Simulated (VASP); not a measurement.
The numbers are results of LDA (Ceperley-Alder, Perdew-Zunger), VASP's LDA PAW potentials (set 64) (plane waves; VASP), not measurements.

VASP input:

### INCAR
```
SYSTEM = IrO2
PREC = Accurate
ENCUT = 620
EDIFF = 1E-6
NELM = 100
ALGO = Normal
LREAL = .FALSE.
LASPH = .TRUE.
ISMEAR = 1
SIGMA = 0.1
LMAXMIX = 6
LWAVE = .FALSE.
LCHARG = .FALSE.
IBRION = 2
ISIF = 3
NSW = 40
EDIFFG = -0.02
PSTRESS = 450
```

**KPOINTS**
```
Automatic
0
gamma
 7 7 10
```

### POSCAR
```
IrO2
1
    4.3018935675     0.0000000000     0.0000000000
    0.0000000000     4.3018935675     0.0000000000
    0.0000000000     0.0000000000     3.1091390489
Ir O
2 4
Direct
  0.0000000000   0.0000000000   0.0000000000
  0.5000000000   0.5000000000   0.5000000000
  0.3104699697   0.3104699697   0.0000000000
  0.8104699697   0.1895300303   0.5000000000
  0.1895300303   0.8104699697   0.5000000000
  0.6895300303   0.6895300303   0.0000000000
```

POTCAR, in this order: Ir O (LDA.64 set). Program: vasp_std.

The run wrote:

**OSZICAR**
```
...
DAV:   5    -0.560490923900E+02   -0.79797E-01   -0.79730E-01  3975   0.636E+00    0.655E+01
DAV:   6    -0.490075965042E+02    0.70415E+01   -0.43190E+01  4524   0.623E+01    0.272E+01
DAV:   7    -0.485529532239E+02    0.45464E+00   -0.44059E+00  4576   0.259E+01    0.180E+01
DAV:   8    -0.483913800803E+02    0.16157E+00   -0.34742E-01  4856   0.729E+00    0.760E-01
DAV:   9    -0.483898537034E+02    0.15264E-02   -0.30315E-02  3582   0.125E+00    0.217E-01
DAV:  10    -0.483896321172E+02    0.22159E-03   -0.19723E-03  4067   0.576E-01    0.130E-01
DAV:  11    -0.483896051960E+02    0.26921E-04   -0.36680E-04  4652   0.195E-01    0.522E-02
DAV:  12    -0.483895974169E+02    0.77791E-05   -0.27740E-05  4112   0.469E-02    0.143E-02
DAV:  13    -0.483895971185E+02    0.29831E-06   -0.52833E-06  3226   0.174E-02
   1 F= -.32228851E+02 E0= -.32228784E+02  d E =-.322289E+02
       N       E                     dE             d eps       ncg     rms          rms(c)
DAV:   1    -0.486288074634E+02   -0.23921E+00   -0.11725E+02  3072   0.114E+02    0.340E+01
DAV:   2    -0.459210959928E+02    0.27077E+01   -0.66018E+00  3089   0.194E+01    0.175E+01
DAV:   3    -0.454363073971E+02    0.48479E+00   -0.25494E+00  4130   0.160E+01    0.295E+00
DAV:   4    -0.454206176894E+02    0.15690E-01   -0.85576E-02  3546   0.242E+00    0.126E+00
DAV:   5    -0.454178803920E+02    0.27373E-02   -0.48253E-03  3716   0.549E-01    0.186E-01
DAV:   6    -0.454179821973E+02   -0.10181E-03   -0.40377E-04  3474   0.146E-01    0.526E-02
DAV:   7    -0.454180026665E+02   -0.20469E-04   -0.26205E-05  3815   0.402E-02    0.171E-02
DAV:   8    -0.454180031316E+02   -0.46510E-06   -0.43409E-06  3031   0.238E-02
   2 F= -.31263949E+02 E0= -.31263965E+02  d E =0.964902E+00
       N       E                     dE             d eps       ncg     rms          rms(c)
DAV:   1    -0.499363491544E+02   -0.45183E+01   -0.69583E+01  3370   0.856E+01    0.228E+01
DAV:   2    -0.483116196799E+02    0.16247E+01   -0.36813E+00  3052   0.144E+01    0.139E+01
DAV:   3    -0.480267552917E+02    0.28486E+00   -0.15876E+00  4175   0.121E+01    0.322E+00
DAV:   4    -0.480151999125E+02    0.11555E-01   -0.88114E-02  3532   0.246E+00    0.162E+00
DAV:   5    -0.480137096845E+02    0.14902E-02   -0.61117E-03  3646   0.473E-01    0.165E-01
DAV:   6    -0.480136459382E+02    0.63746E-04   -0.50898E-04  3814   0.199E-01    0.709E-02
DAV:   7    -0.480136564307E+02   -0.10493E-04   -0.47823E-05  4186   0.610E-02    0.155E-02
DAV:   8    -0.480136575919E+02   -0.11612E-05   -0.41479E-06  2751   0.167E-02    0.126E-02
DAV:   9    -0.480136576185E+02   -0.26629E-07   -0.38216E-07  1770   0.557E-03
   3 F= -.32310442E+02 E0= -.32310392E+02  d E =-.815904E-01
       N       E                     dE             d eps       ncg     rms          rms(c)
DAV:   1    -0.479952598717E+02    0.18398E-01   -0.96109E-03  3157   0.102E+00    0.251E-01
DAV:   2    -0.479950330404E+02    0.22683E-03   -0.54502E-04  3105   0.175E-01    0.141E-01
DAV:   3    -0.479949945489E+02    0.38491E-04   -0.20967E-04  4134   0.141E-01    0.319E-02
DAV:   4    -0.479949932647E+02    0.12842E-05   -0.89109E-06  3374   0.248E-02    0.150E-02
DAV:   5    -0.479949930690E+02    0.19575E-06   -0.50188E-07  1645   0.465E-03
   4 F= -.32310609E+02 E0= -.32310560E+02  d E =-.817575E-01
       N       E                     dE             d eps       ncg     rms          rms(c)
DAV:   1    -0.479856133766E+02    0.93799E-02   -0.24121E-03  3149   0.507E-01    0.126E-01
DAV:   2    -0.479855562914E+02    0.57085E-04   -0.13734E-04  3070   0.877E-02    0.710E-02
DAV:   3    -0.479855466393E+02    0.96520E-05   -0.53074E-05  4163   0.708E-02    0.160E-02
DAV:   4    -0.479855462880E+02    0.35132E-06   -0.19965E-06  1683   0.124E-02
   5 F= -.32310592E+02 E0= -.32310544E+02  d E =-.817412E-01
       N       E                     dE             d eps       ncg     rms          rms(c)
DAV:   1    -0.479674065439E+02    0.18140E-01   -0.11676E+00  3001   0.859E+00    0.105E+00
DAV:   2    -0.479580412072E+02    0.93653E-02   -0.39498E-02  3997   0.187E+00    0.698E-01
DAV:   3    -0.479536876514E+02    0.43536E-02   -0.82363E-03  3985   0.753E-01    0.238E-01
DAV:   4    -0.479535142081E+02    0.17344E-03   -0.11561E-03  3754   0.267E-01    0.726E-02
DAV:   5    -0.479534948300E+02    0.19378E-04   -0.58858E-05  3944   0.721E-02    0.129E-02
DAV:   6    -0.479534946007E+02    0.22934E-06   -0.46208E-06  2970   0.160E-02
   6 F= -.32310920E+02 E0= -.32310694E+02  d E =-.327333E-03
       N       E                     dE             d eps       ncg     rms          rms(c)
DAV:   1    -0.479748685564E+02   -0.21374E-01   -0.27138E-01  3002   0.415E+00    0.509E-01
DAV:   2    -0.479726932927E+02    0.21753E-02   -0.91446E-03  3989   0.907E-01    0.338E-01
DAV:   3    -0.479716842221E+02    0.10091E-02   -0.19046E-03  3985   0.359E-01    0.116E-01
DAV:   4    -0.479716402667E+02    0.43955E-04   -0.26604E-04  3785   0.129E-01    0.370E-02
DAV:   5    -0.479716357191E+02    0.45476E-05   -0.14532E-05  3895   0.376E-02    0.650E-03
DAV:   6    -0.479716356097E+02    0.10938E-06   -0.10131E-06  1680   0.821E-03
   7 F= -.32313314E+02 E0= -.32313164E+02  d E =-.272126E-02
       N       E                     dE             d eps       ncg     rms          rms(c)
DAV:   1    -0.479898594466E+02   -0.18224E-01   -0.74674E-01  3000   0.684E+00    0.442E-01
DAV:   2    -0.479897062554E+02    0.15319E-03   -0.16285E-02  4072   0.118E+00    0.415E-01
DAV:   3    -0.479892953898E+02    0.41087E-03   -0.40745E-04  3701   0.164E-01    0.231E-01
DAV:   4    -0.479891400144E+02    0.15538E-03   -0.22448E-04  4002   0.124E-01    0.297E-02
DAV:   5    -0.479891400642E+02   -0.49763E-07   -0.15028E-05  3617   0.382E-02    0.119E-02
DAV:   6    -0.479891399925E+02    0.71623E-07   -0.47696E-07  1579   0.884E-03
   8 F= -.32314920E+02 E0= -.32314802E+02  d E =-.160655E-02
       N       E                     dE             d eps       ncg     rms          rms(c)
DAV:   1    -0.479865509967E+02    0.25891E-02   -0.21434E-02  3004   0.116E+00    0.742E-02
DAV:   2    -0.479865471152E+02    0.38815E-05   -0.46647E-04  4072   0.200E-01    0.698E-02
DAV:   3    -0.479865355303E+02    0.11585E-04   -0.11535E-05  3702   0.280E-02    0.386E-02
DAV:   4    -0.479865310106E+02    0.45197E-05   -0.62981E-06  3366   0.205E-02    0.505E-03
DAV:   5    -0.479865310163E+02   -0.57380E-08   -0.40034E-07  1522   0.655E-03
   9 F= -.32314993E+02 E0= -.32314870E+02  d E =-.167963E-02
       N       E                     dE             d eps       ncg     rms          rms(c)
DAV:   1    -0.479404557780E+02    0.46075E-01   -0.10100E-01  3046   0.303E+00    0.597E-01
DAV:   2    -0.479390272195E+02    0.14286E-02   -0.43994E-03  3242   0.509E-01    0.348E-01
DAV:   3    -0.479387577901E+02    0.26943E-03   -0.14490E-03  4111   0.375E-01    0.858E-02
DAV:   4    -0.479387503139E+02    0.74762E-05   -0.57400E-05  3681   0.645E-02    0.427E-02
DAV:   5    -0.479387487324E+02    0.15815E-05   -0.37038E-06  2922   0.127E-02    0.203E-03
DAV:   6    -0.479387487838E+02   -0.51360E-07   -0.22690E-07  1590   0.443E-03
  10 F= -.32314634E+02 E0= -.32314533E+02  d E =0.358975E-03
       N       E                     dE             d eps       ncg     rms          rms(c)
DAV:   1    -0.479725398771E+02   -0.33791E-01   -0.47566E-02  3038   0.208E+00    0.408E-01
DAV:   2    -0.479718674341E+02    0.67244E-03   -0.20625E-03  3234   0.349E-01    0.239E-01
DAV:   3    -0.479717402860E+02    0.12715E-03   -0.68642E-04  4116   0.257E-01    0.594E-02
DAV:   4    -0.479717366804E+02    0.36056E-05   -0.28072E-05  3674   0.446E-02    0.294E-02
DAV:   5    -0.479717358912E+02    0.78921E-06   -0.17469E-06  1836   0.875E-03
  11 F= -.32315087E+02 E0= -.32314970E+02  d E =-.932039E-04
```

**OUTCAR**
```
------------------------ aborting loop because EDIFF is reached ----------------------------------------
  FORCE on cell =-STRESS in cart. coord.  units (eV):
  Direction    XX          YY          ZZ          XY          YZ          ZX
  --------------------------------------------------------------------------------------
  Total       15.6362846     15.6362846     15.6787875     -0.0000000      0.0000000      0.0000000
  in kB      449.4146820    449.4146820    450.6362909     -0.0000000      0.0000000      0.0000000
  external PRESSURE =      -0.1781150 kB  Pullay stress =     450.0000000 kB
  volume of cell :       55.74
      direct lattice vectors                 reciprocal lattice vectors
     4.243880669  0.000000000  0.000000000     0.235633393 -0.000000000  0.000000000
     0.000000000  4.243880669  0.000000000    -0.000000000  0.235633393  0.000000000
     0.000000000  0.000000000  3.095070640     0.000000000  0.000000000  0.323094403
  FREE ENERGIE OF THE ION-ELECTRON SYSTEM (eV)
  ---------------------------------------------------
  free  energy   TOTEN  =       -47.9717358912 eV

  energy  without entropy=      -47.9713851504  energy(sigma->0) =      -47.97161898
  enthalpy is  TOTEN    =       -32.3150865641 eV   P V=       15.6566493272

 reached required accuracy - stopping structural energy minimisation
```
(Selected blocks of OUTCAR.)

### CONTCAR
```
IrO2
   1.00000000000000
     4.2438806694533477    0.0000000000000000    0.0000000000000000
     0.0000000000000000    4.2438806694533477    0.0000000000000000
     0.0000000000000000    0.0000000000000000    3.0950706398482941
  Ir              O
     2     4
Direct
     0.0000000000000000    0.0000000000000000    0.0000000000000000
     0.5000000000000000    0.5000000000000000    0.5000000000000000
     0.3112158770166743    0.3112158770166743    0.0000000000000000
     0.8112158770166746    0.1887841229833257    0.5000000000000000
     0.1887841229833257    0.8112158770166746    0.5000000000000000
     0.6887841229833254    0.6887841229833254    0.0000000000000000
```

File OUTCAR:
```
 val. band max:        8.1664673317   @ k =   0.1429   0.1429   0.5000

 cond. band min:       8.2052539477   @ k =   0.4286   0.0000   0.0000


 Fermi energy:         8.1768154223

 k-point     1 :       0.0000    0.0000    0.0000
  band No.  band energies     occupation
      1     -14.3995      2.00000
      2     -12.9426      2.00000
      3     -11.1688      2.00000
      4     -11.1688      2.00000
      5      -3.2750      2.00000
      6      -3.1797      2.00000
      7      -1.3908      2.00000
      8      -1.3572      2.00000
      9      -1.3572      2.00000
     10       1.9070      2.00000
     11       2.5104      2.00000
     12       2.5104      2.00000
     13       3.8437      2.00000
     14       4.7039      2.00000
     15       4.7039      2.00000
     16       5.1048      2.00000
     17       5.1409      2.00000
     18       5.2112      2.00000
     19       5.2112      2.00000
     20       5.6196      2.00000
     21       5.7951      2.00000
     22       9.6955     -0.00000
     23       9.7840     -0.00000
     24      13.1829      0.00000
     25      13.1848      0.00000

 k-point     2 :       0.1429    0.0000    0.0000
  band No.  band energies     occupation
      1     -14.2934      2.00000
      2     -12.9157      2.00000
      3     -11.3455      2.00000
      4     -11.2633      2.00000
      5      -3.0028      2.00000
      6      -2.9619      2.00000
      7      -1.3363      2.00000
      8      -1.3226      2.00000
      9      -1.2132      2.00000
     10       1.8034      2.00000
     11       2.0927      2.00000
     12       2.2752      2.00000
     13       3.3609      2.00000
     14       4.0246      2.00000
     15       4.3472      2.00000
     16       5.1576      2.00000
     17       5.4555      2.00000
     18       5.4709      2.00000
     19       5.6855      2.00000
     20       5.8860      2.00000
     21       6.0878      2.00000
     22       9.5504     -0.00000
     23      10.0979     -0.00000
...
```

Energy and stress use the plane-wave basis of the starting cell. Unless said otherwise, spin-orbit coupling is left out, though it shifts the bands of the heavy elements here.

The compound is IrO2 in the rutile structure. This run relaxes it under an external pressure of 45 GPa. Symmetry was kept, so distortions that lower it aren't found.
